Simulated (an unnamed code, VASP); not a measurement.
**SnSe2: VASP beside the unnamed code**

Wanted: the spread between two codes on one cell, functional and k mesh. Of the first pair: The structure shown is the start of the unnamed-code relaxation below; VASP solves that cell, so the two are compared at the walk's first step.

Calculated with the unnamed code; plane waves, with VASP 6.6.1 beside it; PBE with D3(BJ).

## Step 1: The structure

It takes space group P-3m1 (No. 164, trigonal). Conventional cell: a = 3.760 Å, b = 3.760 Å, c = 6.140 Å, α = 90.00°, β = 90.00°, γ = 120.00°. Nearest to Se lie 3 Sn at 2.69 Å. Nearest to Sn lie 6 Se at 2.69 Å. Farther neighbours and most contacts between anions are not listed.

## Step 2: unnamed code: relaxation, PBE with D3(BJ)

The unnamed code runs on its default PAW (the set named soft_2) files.

The two programs are compared at the cell with which this relaxation starts, whose forces are those of its first step.

File input.yaml:

```yaml
crystal:
  lattice:
    - [3.76, 0.0, 0.0]
    - [-1.88, 3.2562555182, 0.0]
    - [0.0, 0.0, 6.14]
  atoms:
    - { symbol: Se, position: [0.3333333333, 0.6666666667, 0.0] }
    - { symbol: Sn, position: [0.0, 0.0, 0.2589576547] }
    - { symbol: Se, position: [0.6666666667, 0.3333333333, 0.5179153094] }
kpoints:
  mp_grid: { grid: [8, 8, 4] }
scf:
  occupations: { method: fixed }
  max_iter: 120
hamiltonian:
  xc: pbe
  dispersion: d3bj
output: {}
relax:
  f_tol: 0.01
  max_steps: 40
  cell: { fix: [a, b, angles] }
```

The run is started by

```bash
> dft run input.yaml --threads 4 --pin off --max-ram 10240MiB --backend cpu --events-out ev --progress --plain --runs-dir out
```

Numbers of over 12 decimals in the logs are rounded to 6 here.

Output:

```text
Engine: dft, x86_64-unknown-linux-gnu
Pseudopotentials: kind: paw
Pseudopotential: Se, paw, valence charge 16, recommended cutoff 420 eV (normal), Se.paw
Pseudopotential: Sn, paw, valence charge 14, recommended cutoff 420 eV (normal), Sn.paw
Functional definition: PBE
  parameter kappa = 0.804
  parameter beta = 0.066725
  exchange = pbe_x(kappa = kappa, mu = beta*pi^2/3)
  correlation = pbe_c(beta = beta)
Crystal: 3 atoms, lattice volume = 75.175 Å³
Basis set: ecut = 420 eV, 1473 PW (Γ), exchange–correlation on 54×54×90 points (8 copies of the dense FFT grid, shifted against one another)
Bands: 28, of which v1, the nominal top of the filled ones, is band 23 counted from 1 (22 counted from 0)
Symmetry: 12 space group operations
Space group: P-3m1 (ITA 164), of the structure as read, at distance tolerance 4.2e-5 Å
k-points: 35 of 256
Non-local potential: Se, projectors of the file, l = 0: 2, l = 1: 2, l = 2: 3, l = 3: 1
Non-local potential: Sn, projectors of the file, l = 0: 2, l = 1: 2, l = 2: 2, l = 3: 2
PAW form: soft (Blöchl's): semilocal exchange-correlation on the pseudo side does not see the compensation charge
PAW one-centre angular grid: Se, 590 points (default); XC on 64 Gauss nodes
PAW one-centre angular grid: Sn, 590 points (default); XC on 64 Gauss nodes
Initial density: superposition of atomic densities (neutral atoms: chi_scale 0, normalization atom), corrected by the library's trained network
Initial wavefunctions: pseudopotential atomic-orbital guess
Functional: x = pbe(κ = 0.804, μ = 0.219515), c = pbe(β = 0.066725)
SCF iter   1: F=—  HF=-16964.387915 eV  |F-HF|=—  |Δ(HF+E_count)|=         —  Δρ=1.51e-3  dr2=1.93e-3  ethr=1.77e-3  ⟨swp⟩=5.0  Hψ=3569  notcnv=0  defer=103
preconditioner: auto → Resta (q_TF=auto, 2.514 Å⁻¹)  ε∞=2.8  [insulator: Δε(μ)=0.699 eV  Ē_g=16.195 eV  n_scr=22 (ndim 8)  ℏωp=21.8 eV  f_vac=0.052  ε∞_Penn≈2.8]
SCF iter   2: F=—  HF=-16964.386761 eV  |F-HF|=—  |Δ(HF+E_count)|=   1.15e-3  Δρ=7.14e-4  dr2=2.64e-4  ethr=4.20e-6  ⟨swp⟩=2.1  Hψ=2116  notcnv=0  defer=105
SCF iter   3: F=—  HF=-16964.386867 eV  |F-HF|=—  |Δ(HF+E_count)|=   1.06e-4  Δρ=3.36e-4  dr2=5.29e-5  ethr=5.73e-7  ⟨swp⟩=2.0  Hψ=1820  notcnv=0  defer=70
automatic band count: iteration 3 solves 27 bands in place of 28: the levels show a gap, and the empty bands left out lie too high to hold charge; the band table lists the bands solved (type scf.n_extra_bands for more)
SCF iter   4: F=—  HF=-16964.386896 eV  |F-HF|=—  |Δ(HF+E_count)|=   2.89e-5  Δρ=9.09e-5  dr2=4.83e-6  ethr=1.15e-7  ⟨swp⟩=2.0  Hψ=1196  notcnv=0  defer=6
SCF iter   5: F=—  HF=-16964.386900 eV  |F-HF|=—  |Δ(HF+E_count)|=   3.92e-6  Δρ=1.88e-5  dr2=3.62e-7  ethr=1.05e-8  ⟨swp⟩=2.0  Hψ=1221  notcnv=0  defer=9
SCF iter   6: F=-16964.386900 eV  HF=-16964.386900 eV  |F-HF|=6.09e-8  |Δ(HF+E_count)|=   4.46e-7  Δρ=6.70e-6  dr2=4.08e-8  ethr=2.17e-10  ⟨swp⟩=4.9  Hψ=3541  notcnv=0
SCF 1 converged in 6 iterations: F = -16964.386900 eV  dr2 = 4.08e-8
  greatest PAW one-centre occupation: 1.000 electrons in one spin orbital (limit 2), on the Se atom at site 2 (counted from 0), in its partial waves of l = 2
relax step   1: F+E_penalty+E_count = -16964.38690004 eV  Δ(F+E_penalty+E_count) = +0.000e0 eV  max|allowed force component| = 3.125e-1 eV/Å  Δτ_max = 0.0000 Å  P = +2.839 GPa  Ω = 75.175 Å³  fix = [a, b, alpha, beta, gamma]  reactions: a +3.329, b +3.329 GPa  (6 SCF iters, dr2 threshold 1.00e-7 eV, accepted)
[...]
relax step   2: F+E_penalty+E_count = -16964.34711850 eV  Δ(F+E_penalty+E_count) = +3.978e-2 eV  max|allowed force component| = 6.684e-1 eV/Å  Δτ_max = 0.1084 Å  P = -0.489 GPa  Ω = 74.806 Å³  energy of the carried Pulay correction = +9.058e-5 eV  fix = [a, b, alpha, beta, gamma]  (7 SCF iters, dr2 threshold 3.00e-7 eV, rejected (line search))
[...]
relax step   3: F+E_penalty+E_count = -16964.39608352 eV  Δ(F+E_penalty+E_count) = -9.183e-3 eV  max|allowed force component| = 2.688e-2 eV/Å  Δτ_max = 0.0368 Å  P = +1.687 GPa  Ω = 74.950 Å³  energy of the carried Pulay correction = +5.522e-5 eV  fix = [a, b, alpha, beta, gamma]  reactions: a +2.580, b +2.580 GPa  (10 SCF iters, accepted)
[...]
relax step   4: F+E_penalty+E_count = -16964.39615485 eV  Δ(F+E_penalty+E_count) = -7.133e-5 eV  max|allowed force component| = 9.412e-4 eV/Å  Δτ_max = 0.0048 Å  P = +1.743 GPa  Ω = 75.065 Å³  energy of the carried Pulay correction = +2.688e-5 eV  fix = [a, b, alpha, beta, gamma]  reactions: a +2.611, b +2.611 GPa  (5 SCF iters, dr2 threshold 4.52e-8 eV, accepted)
[...]
relax step   5: F+E_penalty+E_count = -16964.39612651 eV  Δ(F+E_penalty+E_count) = +2.834e-5 eV  max|allowed force component| = 9.424e-4 eV/Å  Δτ_max = 0.0000 Å  P = +1.742 GPa  Ω = 75.065 Å³  fix = [a, b, alpha, beta, gamma]  reactions: a +2.610, b +2.610 GPa  stress off target by 6.16e-3 GPa on what of the cell is left free  SCF on the basis re-selected at this cell (its energy is not comparable with the rows above)  (5 SCF iters)
basis re-selected at this cell: Δ(F+E_penalty+E_count) = +2.834e-5 eV, ΔP = -0.001 GPa vs the last step (what re-selecting the basis moved, of the pressure what is left beyond the Pulay correction that the steps carried, after the strain that the cell walked since its last selection, with what the two solves' SCF thresholds leave and, on support functions, any second-order correction that the steps lacked; it is no m [...]
SCF converged after 5 iterations
Free energy (F): -16964.396127 eV
Harris-Foulkes:  -16964.396127 eV  (|F-HF|=3.64e-12)
Internal energy: -16964.396127 eV  (E = F + TS)
E sigma→0 (E₀):  -16964.396127 eV
Fermi energy:    8.628008 eV
--- Per-component energies (eV) ---
  E_band       = -838.996937
  E_kinetic    = 425.623021
  E_local      = -5836.800866  (includes V_loc(G=0)·N_el)
  E_nonlocal   = -1222.358994
  E_hartree    = 3005.594913
  E_xc         = -590.232413
  E_vxc        = -291.874313  (∫ρ·V_xc dr)
  E_paw        = -7963.682086  (= ΣΔE_a)
  E_vpaw       = 75.225613  (= ΣTr[D̂ρ^β])
  E_aug_tail   = -0.001228  (compensation charges beyond the density's cutoff)
  E_ewald      = -4781.422077
  E_disp       = -1.116397  (pairwise vdW)
  E_smearing   = -0.000000  (= −TS)
  E_closure    = 0.000000  (closes the sum)
  Σ components = -16964.396127   (vs F -16964.396127, Δ=0.00e0)
--- Forces (eV/Å), atoms counted from 1 ---
  atom   1  Se     0.00000000     0.00000000     0.00094237
  atom   2  Sn    -0.00000000     0.00000000     0.00000000
  atom   3  Se    -0.00000000    -0.00000000    -0.00094237
  max |Σ_I F_I| component: 6.94e-18 eV/Å
--- Stress (GPa, compression-positive) ---
        2.609517      -0.000000       0.000000
       -0.000000       2.609517       0.000000
        0.000000       0.000000       0.006163
  P = ⅓ Tr σ = 1.7417 GPa (17.417 kbar)
--- Relaxed structure (4 steps of the walk, 3 accepted, 1 SCFs on fresh bases) ---
  F+E_penalty+E_count = -16964.39612651 eV   max|allowed force component| = 9.424e-4 eV/Å   (the final SCF, on the basis selected at the relaxed cell)
  cell:  # Å, volume = 75.0654 Å³
    - [3.760000, 0, 0]
    - [-1.880000, 3.256256, 0]
    - [0, 0, 6.131033]
  atoms:
    - { symbol: Se, position: [0.333333, 0.666667, -0.0052106] }
    - { symbol: Sn, position: [0, 0, 0.2589576547] }
    - { symbol: Se, position: [0.666667, 0.333333, 0.523126] }
```

The job ended after 2.4 s (4 threads of AMD EPYC 9R45 (Zen 5), shared host; peak memory 0.5 GiB).

The column dr2 measures how far the density is from self-consistency, as an energy; F and HF (Harris–Foulkes) agree once it is small.

## Step 3: VASP: single point, PBE with D3(BJ), start cell, pair 1

The same cell, functional and mesh now go to VASP, with its own data sets.

Lines of VASP's logs that name or quote its potential files are left out.

File INCAR:

```
SYSTEM = SnSe2
PREC = Accurate
ENCUT = 400
EDIFF = 1E-06
NELM = 120
ISMEAR = 0
SIGMA = 0.01
LREAL = .FALSE.
ALGO = Normal
GGA = PE
IVDW = 12
NBANDS = 19
LORBIT = 11
LWAVE = .FALSE.
LCHARG = .FALSE.
ISIF = 2
LASPH = .TRUE.
GGA_COMPAT = .FALSE.
EFERMI = MIDGAP
```

File POSCAR:

```
SnSe2
1.0
    3.7600000000      0.0000000000      0.0000000000
   -1.8800000000      3.2562560000      0.0000000000
    0.0000000000      0.0000000000      6.1400000000
Se Sn
2 1
Direct
    0.3333333333      0.6666666667      0.0000000000
    0.6666666667      0.3333333333      0.5179153094
    0.0000000000      0.0000000000      0.2589576547
```

File KPOINTS:

```
Automatic mesh
0
Gamma
8 8 4
0 0 0
```

The projector-augmented-wave data sets are Se and Sn_d (PBE family, release 64).

The run is started by

```bash
> mpirun -np 1 vasp_std
```

Output:

```text
[banner, memory and clock lines left out]
running    1 mpi-ranks, on    1 nodes
 distrk:  each k-point on    1 cores,    1 groups
 distr:  one band on    1 cores,    1 groups

 POSCAR found type information on POSCAR SeSn
 POSCAR found :  2 types and       3 ions
 LDA part: xc-table for (Slater+PW92), standard interpolation
 POSCAR, INCAR and KPOINTS ok, starting setup
 FFT: planning ... GRIDC
 FFT: planning ... GRID_SOFT
 FFT: planning ... GRID
 WAVECAR not read
 entering main loop
       N       E                     dE             d eps       ncg     rms          rms(c)
DAV:   1     0.187378574908E+03    0.18738E+03   -0.11074E+04  1356   0.137E+03
DAV:   2     0.780309347864E+01   -0.17958E+03   -0.17441E+03  1447   0.342E+02
DAV:   3    -0.114395179310E+02   -0.19243E+02   -0.18887E+02  1621   0.108E+02
DAV:   4    -0.119909493682E+02   -0.55143E+00   -0.55082E+00  1594   0.199E+01
DAV:   5    -0.120014523257E+02   -0.10503E-01   -0.10502E-01  1709   0.290E+00    0.521E+00
DAV:   6    -0.117656901222E+02    0.23576E+00   -0.49495E-01  1996   0.764E+00    0.336E+00
DAV:   7    -0.117464190348E+02    0.19271E-01   -0.15935E-01  1552   0.263E+00    0.101E+00
DAV:   8    -0.117463494787E+02    0.69556E-04   -0.11982E-02  1673   0.107E+00    0.289E-01
DAV:   9    -0.117467794805E+02   -0.43000E-03   -0.15453E-03  1477   0.281E-01    0.860E-02
DAV:  10    -0.117467827128E+02   -0.32324E-05   -0.11415E-04  1675   0.752E-02    0.340E-02
DAV:  11    -0.117468104739E+02   -0.27761E-04   -0.46146E-05  1411   0.388E-02    0.788E-03
DAV:  12    -0.117468107732E+02   -0.29924E-06   -0.17053E-06  1364   0.101E-02
   1 F= -.12860639E+02 E0= -.12860639E+02  d E =0.000000E+00
```

OUTCAR, selected parts (step 3):

```text
ion  position               nearest neighbor table
   1  0.333  0.667  0.000-   3 2.69   3 2.69   3 2.69
   2  0.667  0.333  0.518-   3 2.69   3 2.69   3 2.69
   3  0.000  0.000  0.259-   1 2.69   2 2.69   1 2.69   2 2.69   1 2.69   2 2.69

  LATTYP: Found a hexagonal cell.
 ALAT       =     3.7600000000
 C/A-ratio  =     1.6329787234

 Subroutine GETGRP returns: Found 12 space group operations
 (whereof  6 operations were pure point group operations)

The static configuration has the point symmetry C_3v.
 The point group associated with its full space group is D_3d.

 Found     35 irreducible k-points:

   k-points           NKPTS =     35   k-points in BZ     NKDIM =     35   number of bands    NBANDS=     19

   dimension x,y,z NGX =    28 NGY =   28 NGZ =   40
   dimension x,y,z NGXF=    56 NGYF=   56 NGZF=   80

   ENCUT  =  400.0 eV  29.40 Ry    5.42 a.u.   6.13  6.13 10.01*2*pi/ulx,y,z

   NELECT =      26.0000    total number of electrons

 k-points in reciprocal lattice and weights: Automatic mesh
   0.00000000  0.00000000  0.00000000       0.004
   0.12500000  0.00000000  0.00000000       0.023
   0.25000000  0.00000000  0.00000000       0.023
   0.37500000 -0.00000000  0.00000000       0.023
   0.50000000  0.00000000  0.00000000       0.012
   0.12500000  0.12500000  0.00000000       0.023
   0.25000000  0.12500000  0.00000000       0.047
   0.37500000  0.12500000  0.00000000       0.047
   0.25000000  0.25000000  0.00000000       0.023
[...]
0.25000000  0.25000000  0.50000000       0.023
   0.37500000  0.25000000  0.50000000       0.023

 average (electrostatic) potential at core
       1 -53.0972       2 -53.0972       3-102.3834

 E-fermi :   4.8448

 k-point     1 :       0.0000    0.0000    0.0000
  band No.  band energies     occupation
    ...
      9       3.9715      2.00000
     10       3.9715      2.00000
     11       4.2154      2.00000
     12       4.2154      2.00000
     13       4.2997      2.00000
     14       5.6505      0.00000
     15       7.6925      0.00000
     16       9.2671      0.00000
     17       9.2671      0.00000
     18      12.4849      0.00000
    ...

 k-point     2 :       0.1250    0.0000    0.0000
  band No.  band energies     occupation
    ...
      9       2.4741      2.00000
     10       3.3659      2.00000
     11       3.3861      2.00000
     12       4.3961      2.00000
     13       4.4537      2.00000
     14       6.6756      0.00000
     15       8.3179      0.00000
     16       9.0172      0.00000
     17       9.5296      0.00000
     18      12.1554      0.00000
    ...

 k-point     3 :       0.2500    0.0000    0.0000
  band No.  band energies     occupation
    ...
      9       0.8691      2.00000
     10       2.0684      2.00000
     11       2.6607      2.00000
     12       4.1575      2.00000
     13       4.4276      2.00000
     14       6.5274      0.00000
     15       8.4535      0.00000
     16       9.8486      0.00000
     17      10.1045      0.00000
     18      10.9409      0.00000
    ...

 Edisp (eV)   -1.11383

  Total       1.58359     1.58359     0.90362     0.00000     0.00000     0.00000
  in kB      33.75027    33.75028    19.25840     0.00000     0.00000     0.00000
  external pressure =       28.92 kB  Pullay stress =        0.00 kB

  energy-cutoff  :      400.00
  volume of cell :       75.18
      direct lattice vectors                 reciprocal lattice vectors
     3.760000000  0.000000000  0.000000000     0.265957447  0.153550581  0.000000000
    -1.880000000  3.256256000  0.000000000     0.000000000  0.307101162  0.000000000
     0.000000000  0.000000000  6.140000000     0.000000000  0.000000000  0.162866450

 POSITION                                       TOTAL-FORCE (eV/Angst)
 -----------------------------------------------------------------------------------
     -0.00000      2.17084      0.00000         0.000000      0.000000     -0.329085
      1.88000      1.08542      3.18000        -0.000000      0.000000      0.329085
      0.00000      0.00000      1.59000         0.000000     -0.000000      0.000000
 -----------------------------------------------------------------------------------
    total drift:                                0.000000      0.000000     -0.000058

  FREE ENERGIE OF THE ION-ELECTRON SYSTEM (eV)
  ---------------------------------------------------
  free  energy   TOTEN  =       -12.8606391883 eV

  energy  without entropy=      -12.8606391883  energy(sigma->0) =      -12.86063919

 total charge
# of ion       s       p       d       tot
------------------------------------------
    1        1.486   2.322   0.030   3.839
    2        1.486   2.322   0.030   3.839
    3        1.058   1.051  10.112  12.220
--------------------------------------------------
tot          4.031   5.695  10.172  19.898

[... 3 further parts left out ...]
```

The run ends at a pressure of 2.89 GPa, with forces up to 0.33 eV/Å.

## Step 4: Differences

Known differences besides the potentials themselves: fixed occupations in the unnamed code, narrow Gaussian smearing in VASP; the data sets hold 46 valence electrons in the unnamed code (on its default PAW (the set named soft_2) files) and 26 in VASP; the cutoff is 420 eV in the unnamed code and 400 eV in VASP. Total energies have different zeros and are not compared.

Forces (eV/Å; atoms numbered as in POSCAR):

```
atom       unnamed x, y, z          VASP x, y, z
 Se1  0.000, 0.000, -0.312  0.000, 0.000, -0.329
 Se2   0.000, 0.000, 0.312   0.000, 0.000, 0.329
 Sn3   0.000, 0.000, 0.000   0.000, 0.000, 0.000
```

The forces differ by 7.8 meV/Å r.m.s., which is 5.0 % of the r.m.s. force of 0.155 eV/Å (both taken over all components).

## Step 5: unnamed code: relaxation, PBE with D3(BJ)

This run makes the geometry at which the two programs are then compared. The cell compared in this pair holds 75.07 Å³, against 75.18 Å³ for the pair before.

The structure compared here is the end of the unnamed-code relaxation.

This is the run of step 2 again, met here at its other cell.

## Step 6: VASP: single point, PBE with D3(BJ), cell relaxed in part, pair 2

The same cell, functional and mesh now go to VASP, with its own data sets.

Changes to INCAR since step 3:

```diff
@@ -2,3 +2,3 @@
 PREC = Accurate
-ENCUT = 400
+ENCUT = 500
 EDIFF = 1E-06
```

File POSCAR:

```
SnSe2
1.0
    3.7600000000      0.0000000000      0.0000000000
   -1.8800000000      3.2562555182      0.0000000000
    0.0000000000      0.0000000000      6.1310327739
Se Sn
2 1
Direct
    0.3333333333      0.6666666667      0.9947893968
    0.6666666667      0.3333333333      0.5231259126
    0.0000000000      0.0000000000      0.2589576547
```

KPOINTS is that of step 3.

The run is started by

```bash
> mpirun -np 1 vasp_std
```

Output:

```text
[... set-up lines as in an earlier step ...]
 entering main loop
       N       E                     dE             d eps       ncg     rms          rms(c)
DAV:   1     0.202509651460E+03    0.20251E+03   -0.12312E+04  1344   0.155E+03
DAV:   2     0.113784577969E+02   -0.19113E+03   -0.18545E+03  1368   0.386E+02
DAV:   3    -0.112731104028E+02   -0.22652E+02   -0.22181E+02  1668   0.119E+02
DAV:   4    -0.119880473400E+02   -0.71494E+00   -0.71367E+00  1585   0.217E+01
[...]
DAV:  10    -0.117547721149E+02   -0.21010E-05   -0.11810E-04  1660   0.752E-02    0.338E-02
DAV:  11    -0.117547985483E+02   -0.26433E-04   -0.46965E-05  1387   0.406E-02    0.871E-03
DAV:  12    -0.117547985850E+02   -0.36760E-07   -0.16738E-06  1295   0.914E-03
   1 F= -.12870910E+02 E0= -.12870910E+02  d E =0.000000E+00
```

Hardware: 1 MPI rank of Intel Xeon Platinum 8375C at 2.90GHz (Ice Lake), shared host.

OUTCAR, selected parts (step 6):

```text
 Edisp (eV)   -1.11611

  Total       1.25692     1.25692     0.04874     0.00000     0.00000     0.00000
  in kB      26.82737    26.82737     1.04023     0.00000     0.00000     0.00000
  external pressure =       18.23 kB  Pullay stress =        0.00 kB

 POSITION                                       TOTAL-FORCE (eV/Angst)
 -----------------------------------------------------------------------------------
     -0.00000      2.17084      6.09909         0.000000     -0.000000     -0.014505
      1.88000      1.08542      3.20730        -0.000000      0.000000      0.014505
      0.00000      0.00000      1.58768        -0.000000      0.000000      0.000000
 -----------------------------------------------------------------------------------
    total drift:                                0.000000      0.000000     -0.000063

  FREE ENERGIE OF THE ION-ELECTRON SYSTEM (eV)
  ---------------------------------------------------
  free  energy   TOTEN  =       -12.8709098964 eV

  energy  without entropy=      -12.8709098964  energy(sigma->0) =      -12.87090990

[... 1 part as in an earlier step ...]

[... 2 further parts left out ...]
[key lines of the parts left out:]
E-fermi :   4.8588
```

The run ends at a pressure of 1.82 GPa, with forces up to 0.015 eV/Å.

## Step 7: Differences

What differs besides the data sets and the points named for the pairs above, as far as they apply: the data sets hold 46 valence electrons in the unnamed code (on its default PAW (the set named soft_2) files) and 26 in VASP; the cutoff is 420 eV in the unnamed code and 500 eV in VASP; the unnamed code's pressure holds a Pulay correction, VASP's none. Total energies have different zeros and are not compared.

Compared:

```
              quantity  unnamed  VASP  difference
        pressure (GPa)    1.74   1.82       -0.08
gap on the k mesh (eV)   0.571  0.570      +0.001
```

The largest component of a force difference here is 15 meV/Å. A gap on the mesh is an upper bound, since the band edges may lie between its points.

## Step 8: Outcome

| Property | Result |
| --- | --- |
| r.m.s. force difference (single point, PBE with D3(BJ), start cell, pair 1) | 7.8 meV/Å |
| difference in gap on the k mesh (single point, PBE with D3(BJ), cell relaxed in part, pair 2) | 0.0012 eV |
| r.m.s. force difference (single point, PBE with D3(BJ), cell relaxed in part, pair 2) | 7.3 meV/Å |

What this shows: The r.m.s. force difference is 7.8 meV/Å (single point, PBE with D3(BJ), start cell, pair 1), within the 12 meV/Å picked in this series as the mark of a large difference. The data sets hold unlike numbers of valence electrons (46 in the unnamed code and 26 in VASP), so part of the differences may come from the potentials. Such differences can come from data sets, numerical settings and the points named under the comparisons, not from the functional's error against experiment.

[Lines on the potential files, build, host, timing and source positions are cut from VASP's logs without a mark.]

[Logs are printed without paths, hosts, clocks, repeated set-up lines and the standing remarks that a program may print on its own settings, such as how far it seeks lower states.]

[Hosts, paths, dates, database ids (printed as entryN), source tags and the programs' standing remarks are cut or masked in the printed files.]

[VASP runs that did not converge can be left out without a line of their own.]
